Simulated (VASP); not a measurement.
# LuZn (Pm-3m) in VASP: single point with PBEsol

Aim: the single point of LuZn with PBEsol.

Program: VASP 6.6.1. These are calculated values, not measurements. Logs are shortened: lines on timing, memory, paths and dates and some standing lists are left out, and cuts for length are marked.

### 1 Starting point

It takes space group Pm-3m (No. 221, cubic). Conventional cell: a = 3.491 Å, b = 3.491 Å, c = 3.491 Å, α = 90.00°, β = 90.00°, γ = 90.00°. Lu (site symmetry m-3m) has 8 Zn at 3.02 Å as nearest neighbours. Around Zn (site symmetry m-3m) lie 8 Lu at 3.02 Å.

The cell comes from a database or a generator and needn't be the stable form of this composition.

### 2 Single point, PBEsol

File INCAR:

```
PREC = Accurate
ENCUT = 520
EDIFF = 1E-6
ISMEAR = 0
SIGMA = 0.05
LREAL = False
LASPH = True
NELM = 100
ALGO = Normal
ISIF = 2
LWAVE = False
LCHARG = False
GGA = PS
NBANDS = 26
```

File KPOINTS:

```
regular mesh
0
Gamma
  10 10 10
```

File POSCAR:

```
LuZn
1.0
    3.4909972711      0.0000000000      0.0000000000
    0.0000000000      3.4909972711      0.0000000000
    0.0000000000      0.0000000000      3.4909972711
Lu Zn
1 1
Direct
    0.0000000000      0.0000000000      0.0000000000
    0.5000000000      0.5000000000      0.5000000000
```

Potentials or basis: VASP PAW PBE potentials, release 64 (Lu, Zn).

The run is started by

```console
> cat potpaw_PBE.64/Lu/POTCAR potpaw_PBE.64/Zn/POTCAR > POTCAR
> mpirun -np 1 vasp_std > vasp.out
```

OUTCAR:

```text
PREC = Accurate
   ENCUT = 520
   EDIFF = 1E-6
   ISMEAR = 0
   LREAL = False
   LASPH = True
   NELM = 100
   ISIF = 2
   GGA = PS

 ion  position               nearest neighbor table
   1  0.000  0.000  0.000-   2 3.02   2 3.02   2 3.02   2 3.02   2 3.02   2 3.02   2 3.02   2 3.02

   2  0.500  0.500  0.500-   1 3.02   1 3.02   1 3.02   1 3.02   1 3.02   1 3.02   1 3.02   1 3.02

  LATTYP: Found a simple cubic cell.
 ALAT       =     3.4909972711

  Lattice vectors:

 A1 = (   3.4909972711,   0.0000000000,   0.0000000000)
 A2 = (   0.0000000000,   3.4909972711,   0.0000000000)
 A3 = (   0.0000000000,   0.0000000000,   3.4909972711)

Analysis of symmetry for initial positions (statically):
=====================================================================
 Subroutine PRICEL returns:
 Original cell was already a primitive cell.

 Routine SETGRP: Setting up the symmetry group for a
 simple cubic supercell.

 Subroutine GETGRP returns: Found 48 space group operations
 (whereof 48 operations were pure point group operations)
 out of a pool of 48 trial point group operations.

The static configuration has the point symmetry O_h .

Analysis of symmetry for dynamics (positions and initial velocities):
=====================================================================
 Subroutine PRICEL returns:
 Original cell was already a primitive cell.

 Routine SETGRP: Setting up the symmetry group for a
 simple cubic supercell.

 Subroutine GETGRP returns: Found 48 space group operations
 (whereof 48 operations were pure point group operations)
 out of a pool of 48 trial point group operations.

The dynamic configuration has the point symmetry O_h .

 Subroutine INISYM returns: Found 48 space group operations
 (whereof 48 operations are pure point group operations),
 and found     1 'primitive' translations

----------------------------------------------------------------------------------------

                                     Primitive cell

  volume of cell :      42.5450

  direct lattice vectors                    reciprocal lattice vectors
     3.490997271  0.000000000  0.000000000     0.286451098  0.000000000  0.000000000
     0.000000000  3.490997271  0.000000000     0.000000000  0.286451098  0.000000000
     0.000000000  0.000000000  3.490997271     0.000000000  0.000000000  0.286451098

  length of vectors
     3.490997271  3.490997271  3.490997271     0.286451098  0.286451098  0.286451098

  position of ions in fractional coordinates (direct lattice)
     0.000000000  0.000000000  0.000000000
     0.500000000  0.500000000  0.500000000

  ion indices of the primitive-cell ions
   primitive index   ion index
                 1           1
                 2           2

----------------------------------------------------------------------------------------

 KPOINTS: regular mesh

Automatic generation of k-mesh.
 Grid dimensions read from file:
 generate k-points for:   10   10   10

 Generating k-lattice:

  Cartesian coordinates                     Fractional coordinates (reciprocal lattice)
     0.028645110  0.000000000  0.000000000     0.100000000  0.000000000  0.000000000
     0.000000000  0.028645110  0.000000000     0.000000000  0.100000000  0.000000000
     0.000000000  0.000000000  0.028645110     0.000000000  0.000000000  0.100000000

  Length of vectors
     0.028645110  0.028645110  0.028645110

  Shift w.r.t. Gamma in fractional coordinates (k-lattice)
     0.000000000  0.000000000  0.000000000

 Subroutine IBZKPT returns following result:
 ===========================================

 Found     56 irreducible k-points:

 Following reciprocal coordinates:
            Coordinates               Weight
  0.000000  0.000000  0.000000      1.000000
  0.100000  0.000000  0.000000      6.000000
  0.200000  0.000000  0.000000      6.000000
  0.300000  0.000000  0.000000      6.000000
  0.400000  0.000000  0.000000      6.000000
  0.500000  0.000000  0.000000      3.000000
[... 16 lines left out ...]
  0.200000  0.100000  0.100000     24.000000
  0.300000  0.100000  0.100000     24.000000
 [... further k-points ...]
   k-points           NKPTS =     56   k-points in BZ     NKDIM =     56   number of bands    NBANDS=     26
   number of dos      NEDOS =    301   number of ions     NIONS =      2
   total plane-waves  NPLWV =  21952
   dimension x,y,z NGX =    28 NGY =   28 NGZ =   28
   dimension x,y,z NGXF=    56 NGYF=   56 NGZF=   56
   ions per type =               1   1
   NGX,Y,Z   is equivalent  to a cutoff of  13.33, 13.33, 13.33 a.u.
   NGXF,Y,Z  is equivalent  to a cutoff of  26.67, 26.67, 26.67 a.u.
 SYSTEM =  unknown system
   PREC   = accura    normal or accurate (medium, high low for compatibility)
   ISTART =      0    job   : 0-new  1-cont  2-samecut
   ICHARG =      2    charge: 1-file 2-atom 10-const
   ISPIN  =      1    spin polarized calculation?
   LNONCOLLINEAR =      F non collinear calculations
   LSORBIT =      F    spin-orbit coupling
   LASPH  =      T    aspherical Exc in radial PAW
   ENCUT  =  520.0 eV  38.22 Ry    6.18 a.u.   6.49  6.49  6.49*2*pi/ulx,y,z
   NELM   =    100;   NELMIN=  2; NELMDL= -5     # of ELM steps
   EDIFF  = 0.1E-05   stopping-criterion for ELM
   LREAL  =      F    real-space projection
   EDIFFG = 0.1E-04   stopping-criterion for IOM
   NSW    =      0    number of steps for IOM
   IBRION =     -1    ionic relax: 0-MD 1-quasi-New 2-CG
   NFREE  =      0    steps in history (QN), initial steepest desc. (CG)
   ISIF   =      2    stress and relaxation
   ISYM   =      2    0-nonsym 1-usesym 2-fastsym
   POTIM  = 0.5000    time-step for ionic-motion
   TEBEG  =    0.0;   TEEND  =   0.0 temperature during run
   PSTRESS=    0.0 pullay stress
   NELECT =      37.0000    total number of electrons
   NUPDOWN=      -1.0000    fix difference up-down
   EMIN   =  10.00;   EMAX   =-10.00  energy-range for DOS
   EFERMI =   0.00;   METHOD = LEGACY
   ISMEAR =     0;   SIGMA  =   0.05  broadening in eV -4-tet -1-fermi 0-gaus
   EFERMI_NEDOS =   21; number of points for ismear=-14 and -15
   IALGO  =     38    algorithm
   IMIX   =      4    mixing-type and parameters
     AMIX     =   0.40;   BMIX     =  1.00
     AMIX_MAG =   1.60;   BMIX_MAG =  1.00
  volume/ion in A,a.u.               =      21.27       143.55
  Fermi-wavevector in a.u.,A,eV,Ry     =   1.562641  2.952963 33.223346  2.441847
  Thomas-Fermi vector in A             =   2.665530
   LORBIT       =      0    0 simple, 1 ext, 2 COOP (PROOUT), +10 PAW based schemes
   GGA     = PS    functional components
   LHFCALC =     F    Hartree Fock is set to
   AEXX    =    0.0000 exact exchange contribution
   IVDW    =     0    specifies the selected vdW correction
   LEPSILON=     F    determine dielectric tensor
   LRPA    =     F    only Hartree local field effects (RPA)
 non-spin polarized calculation
 Gauss-broadening in eV      SIGMA  =   0.05
  energy-cutoff  :      520.00
  volume of cell :       42.54
 maximum number of plane-waves:      1189
 NGX is ok and might be reduce to    28
   NGX = 13   NGY = 13   NGZ = 13

 number of electron      37.0000012 magnetization

 Free energy of the ion-electron system (eV)
  ---------------------------------------------------
  ext. energy  EPLUGINS =         0.00000000
  ---------------------------------------------------
  free energy    TOTEN  =        -7.18984306 eV

  energy without entropy =       -7.18770510  energy(sigma->0) =       -7.18877408

 E-fermi :   2.4992     XC(G=0): -11.3206

 val. band max:        2.4924311586   @ k =   0.5000   0.3000   0.1000
 cond. band min:       2.5099595472   @ k =   0.1000   0.0000   0.0000
 fundamental gap:      0.0175283886
 Fermi energy:         2.4991776408

 k-point     1 :       0.0000    0.0000    0.0000
  band No.  band energies     occupation
      1     -53.9121      2.00000
      2     -24.4664      2.00000
      3     -24.4664      2.00000
      4     -24.4664      2.00000
      5      -5.3934      2.00000
      6      -4.6943      2.00000
[... 18 lines left out ...]
     25       7.4064      0.00000
     26      10.9404      0.00000

 k-point     2 :       0.1000    0.0000    0.0000
  band No.  band energies     occupation
      1     -53.9112      2.00000
      2     -24.4911      2.00000
      3     -24.4643      2.00000
      4     -24.4643      2.00000
      5      -5.2352      2.00000
      6      -4.6881      2.00000
[... 18 lines left out ...]
     25       8.5309      0.00000
     26      11.6378      0.00000

 k-point     3 :       0.2000    0.0000    0.0000
  band No.  band energies     occupation
      1     -53.9091      2.00000
      2     -24.5554      2.00000
      3     -24.4589      2.00000
      4     -24.4589      2.00000
      5      -4.7945      2.00000
      6      -4.6721      2.00000
[... 18 lines left out ...]
     25       9.7371      0.00000
     26      12.5940      0.00000

 k-point     4 :       0.3000    0.0000    0.0000
  band No.  band energies     occupation
      1     -53.9064      2.00000
      2     -24.6336      2.00000
      3     -24.4522      2.00000
      4     -24.4522      2.00000
      5      -4.6522      2.00000
      6      -4.5883      2.00000
[... 18 lines left out ...]
     25      10.9951      0.00000
     26      11.9439      0.00000

 k-point     5 :       0.4000    0.0000    0.0000
  band No.  band energies     occupation
      1     -53.9042      2.00000
      2     -24.6959      2.00000
      3     -24.4468      2.00000
      4     -24.4468      2.00000
      5      -4.6361      2.00000
      6      -4.5354      2.00000
[... 18 lines left out ...]
     25      12.3159      0.00000
     26      12.3159      0.00000

 k-point     6 :       0.5000    0.0000    0.0000
  band No.  band energies     occupation
      1     -53.9034      2.00000
      2     -24.7195      2.00000
      3     -24.4448      2.00000
      4     -24.4448      2.00000
      5      -4.6300      2.00000
      6      -4.5187      2.00000
[... 427 lines left out ...]
 k-point    21 :       0.5000    0.5000    0.0000
  band No.  band energies     occupation
      1     -53.8949      2.00000
      2     -24.6838      2.00000
      3     -24.6838      2.00000
      4     -24.4222      2.00000
      5      -4.7559      2.00000
      6      -4.6306      2.00000
[... 18 lines left out ...]
     25       9.6737      0.00000
     26      10.3622      0.00000

 k-point    22 :       0.1000    0.1000    0.1000
  band No.  band energies     occupation
      1     -53.9096      2.00000
      2     -24.4895      2.00000
      3     -24.4853      2.00000
      4     -24.4853      2.00000
      5      -4.9387      2.00000
      6      -4.6548      2.00000
[... 18 lines left out ...]
     25       8.6770      0.00000
     26      13.1761      0.00000

 k-point    23 :       0.2000    0.1000    0.1000
  band No.  band energies     occupation
      1     -53.9074      2.00000
      2     -24.5505      2.00000
      3     -24.4821      2.00000
      4     -24.4798      2.00000
      5      -4.6432      2.00000
      6      -4.6416      2.00000
[... 18 lines left out ...]
     25       9.7579      0.00000
     26      13.6515      0.00000

 k-point    24 :       0.3000    0.1000    0.1000
  band No.  band energies     occupation
      1     -53.9048      2.00000
      2     -24.6278      2.00000
      3     -24.4748      2.00000
      4     -24.4729      2.00000
      5      -4.6254      2.00000
      6      -4.5751      2.00000
[... 18 lines left out ...]
     25      10.9535      0.00000
     26      12.6804      0.00000

 [... further k-points ...]
[... 5 lines left out ...]
  --------------------------------------------------------------------------------------
  -------------------------------------------------------------------------------------
  Total       -0.8538652     -0.8538652     -0.8538652      0.0000000      0.0000000     -0.0000000
  in kB      -32.1552112    -32.1552112    -32.1552112      0.0000000      0.0000000     -0.0000000
  external PRESSURE =     -32.1552112 kB  Pullay stress =       0.0000000 kB

 VOLUME and BASIS-vectors are now :
 -----------------------------------------------------------------------------
  energy-cutoff  :      520.00
  volume of cell :       42.54
      direct lattice vectors                 reciprocal lattice vectors
     3.490997271  0.000000000  0.000000000     0.286451098  0.000000000  0.000000000
     0.000000000  3.490997271  0.000000000     0.000000000  0.286451098  0.000000000
     0.000000000  0.000000000  3.490997271     0.000000000  0.000000000  0.286451098

 POSITION                                       TOTAL-FORCE (eV/Angst)
 -----------------------------------------------------------------------------------
      0.00000      0.00000      0.00000         0.000000      0.000000      0.000000
      1.74550      1.74550      1.74550         0.000000      0.000000      0.000000
 -----------------------------------------------------------------------------------
    total drift:                               -0.000000      0.000000      0.000000

  FREE ENERGIE OF THE ION-ELECTRON SYSTEM (eV)
  ---------------------------------------------------
  free  energy   TOTEN  =        -7.1898430639 eV

  energy  without entropy=       -7.1877050986  energy(sigma->0) =       -7.18877408
```

It took 43 s on 1 thread of Intel Xeon Platinum 8259CL at 2.50GHz (Skylake/Cascade Lake), shared host; peak memory 0.21 GiB.

What came out:

| Quantity | Value |
| --- | --- |
| Free energy | -7.1898 eV |
| Pressure | -3.2 GPa |
| Band gap on the k mesh | none (metal or under the smearing width) |

Levels at points of the mesh, in eV from the Fermi level:
| k point | band 15 | band 16 | band 17 | band 18 | band 19 | band 20 | band 21 | band 22 | band 23 | band 24 |
| --- | --- | --- | --- | --- | --- | --- | --- | --- | --- | --- |
| (0.00, 0.00, 0.00) | -5.11 | -5.11 | -5.09 | 0.09 | 0.09 | 4.86 | 4.86 | 4.86 | 4.91 | 4.91 |
| (0.50, 0.00, 0.00) | -5.07 | -5.07 | -4.32 | -4.25 | 0.57 | 1.65 | 1.65 | 5.05 | 6.19 | 8.41 |
| (0.50, 0.50, 0.00) | -5.08 | -5.07 | -4.01 | -0.48 | -0.48 | -0.24 | 3.22 | 3.22 | 6.44 | 6.96 |
| (0.50, 0.50, 0.50) | -5.08 | -5.08 | -1.93 | -1.93 | -1.93 | -0.09 | 4.96 | 4.96 | 4.96 | 6.60 |

Caveat: the PAW data sets were made with another functional, which shifts forces and pressure a little.
